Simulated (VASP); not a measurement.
Method: PBE GGA, VASP's PBE PAW potentials (set 64) (plane waves; VASP).

Input for VASP

**KPOINTS**
```
Automatic mesh
0
Gamma
7 7 7
0 0 0
```

**INCAR**
```
SYSTEM = Sb
PREC = Accurate; ENCUT = 520; LREAL = .False.
LASPH = .True.
EDIFF = 1E-7; NELM = 100; ALGO = Normal
LMAXMIX = 4
ISMEAR = 0; SIGMA = 0.05
GGA = PE
IBRION = 2; NSW = 30; ISIF = 4
EDIFFG = -0.01
LWAVE = .False.; LCHARG = .False.
```

File POSCAR:
```
Sb
1.0
  4.0218117093  -2.1929380069  -0.0017215293
  4.0218117093   2.1929380069  -0.0017215293
  2.8276302604   0.0000000000   3.6039498977
Sb
2
Cart
  2.5324515402  -0.0000000000   0.8387357484
  8.3388021388  -0.0000000000   2.7617710907
```

POTCAR, in this order: Sb (PBE.64 set). Program: vasp_std.

The resulting files:

File OUTCAR:
```
 ion  position               nearest neighbor table
   1  0.233  0.233  0.233-   2 2.95   2 2.95   2 2.95   2 3.42   2 3.42   2 3.42
   2  0.767  0.767  0.767-   1 2.95   1 2.95   1 2.95   1 3.42   1 3.42   1 3.42
  LATTYP: Found a trigonal (rhomboedric) cell.
 ALAT       =     4.5808241061
 COS(alpha) =     0.5416517353
 Subroutine PRICEL returns:
 Original cell was already a primitive cell.
 Subroutine GETGRP returns: Found 12 space group operations
The static configuration has the point symmetry D_3d.
The dynamic configuration has the point symmetry D_3d.
 Subroutine INISYM returns: Found 12 space group operations
 Subroutine IBZKPT returns following result:
 Found     44 irreducible k-points:

 Following reciprocal coordinates:
            Coordinates               Weight
  0.000000  0.000000  0.000000      1.000000
  0.142857  0.000000 -0.000000      6.000000
  0.285714  0.000000  0.000000      6.000000
  0.428571 -0.000000  0.000000      6.000000
  0.142857  0.142857 -0.000000      6.000000
  0.285714  0.142857 -0.000000     12.000000
  0.428571  0.142857 -0.000000     12.000000
 -0.428571  0.142857  0.000000     12.000000
 -0.285714  0.142857  0.000000     12.000000
 -0.142857  0.142857  0.000000      6.000000
  0.285714  0.285714 -0.000000      6.000000
  0.428571  0.285714 -0.000000     12.000000
 -0.428571  0.285714  0.000000     12.000000
 -0.285714  0.285714  0.000000      6.000000
  0.428571  0.428571  0.000000      6.000000
 -0.428571  0.428571  0.000000      6.000000
  0.142857  0.142857  0.142857      2.000000
  0.285714  0.142857  0.142857      6.000000
  0.428571  0.142857  0.142857      6.000000
 -0.428571  0.142857  0.142857      6.000000
 -0.285714  0.142857  0.142857      6.000000
 -0.142857  0.142857  0.142857      6.000000
  0.285714  0.285714  0.142857      6.000000
...
```

**OSZICAR**
```
       N       E                     dE             d eps       ncg     rms          rms(c)
DAV:   1     0.396595909457E+02    0.39660E+02   -0.37178E+03   792   0.875E+02
DAV:   2    -0.669071674658E+01   -0.46350E+02   -0.45565E+02  1105   0.122E+02
DAV:   3    -0.827998299023E+01   -0.15893E+01   -0.15848E+01   966   0.293E+01
DAV:   4    -0.829465155443E+01   -0.14669E-01   -0.14658E-01   945   0.312E+00
DAV:   5    -0.829480037142E+01   -0.14882E-03   -0.14881E-03   957   0.332E-01    0.279E+00
DAV:   6    -0.829499483307E+01   -0.19446E-03   -0.21271E-03   874   0.421E-01    0.168E+00
DAV:   7    -0.829502072642E+01   -0.25893E-04   -0.54972E-03   804   0.655E-01    0.872E-02
DAV:   8    -0.829514531363E+01   -0.12459E-03   -0.15600E-04   946   0.978E-02    0.208E-02
DAV:   9    -0.829517187140E+01   -0.26558E-04   -0.37143E-05   814   0.464E-02    0.445E-03
DAV:  10    -0.829517265669E+01   -0.78529E-06   -0.32897E-06  1003   0.121E-02    0.141E-03
DAV:  11    -0.829517275069E+01   -0.93995E-07   -0.35611E-07   823   0.470E-03
   1 F= -.82951728E+01 E0= -.82951727E+01  d E =-.829517E+01
```

File OUTCAR:
```
------------------------ aborting loop because EDIFF is reached ----------------------------------------
  FORCE on cell =-STRESS in cart. coord.  units (eV):
  Direction    XX          YY          ZZ          XY          YZ          ZX
  --------------------------------------------------------------------------------------
  Total       -0.0075037     -0.0103720     -0.0100574      0.0000000      0.0000000      0.0009500
  in kB       -0.1890517     -0.2613181     -0.2533913      0.0000000      0.0000000      0.0239344
  external PRESSURE =      -0.2345870 kB  Pullay stress =       0.0000000 kB
  volume of cell :       63.59
      direct lattice vectors                 reciprocal lattice vectors
     4.021811709 -2.192938007 -0.001721529     0.124280342 -0.228004621 -0.097509362
     4.021811709  2.192938007 -0.001721529     0.124280342  0.228004621 -0.097509362
     2.827630260  0.000000000  3.603949898     0.000118732  0.000000000  0.277380180
 POSITION                                       TOTAL-FORCE (eV/Angst)
 -----------------------------------------------------------------------------------
      2.53245      0.00000      0.83874         0.005070      0.000000      0.001679
      8.33880      0.00000      2.76177        -0.005070      0.000000     -0.001679
 -----------------------------------------------------------------------------------
    total drift:                                0.000000      0.000000      0.000000
  FREE ENERGIE OF THE ION-ELECTRON SYSTEM (eV)
  ---------------------------------------------------
  free  energy   TOTEN  =        -8.2951727507 eV

  energy  without entropy=       -8.2951727324  energy(sigma->0) =       -8.29517274

 reached required accuracy - stopping structural energy minimisation
```
(Selected blocks of OUTCAR.)

The compound is Sb in the a7 structure. It was relaxed first, which changed the volume by +5 %.
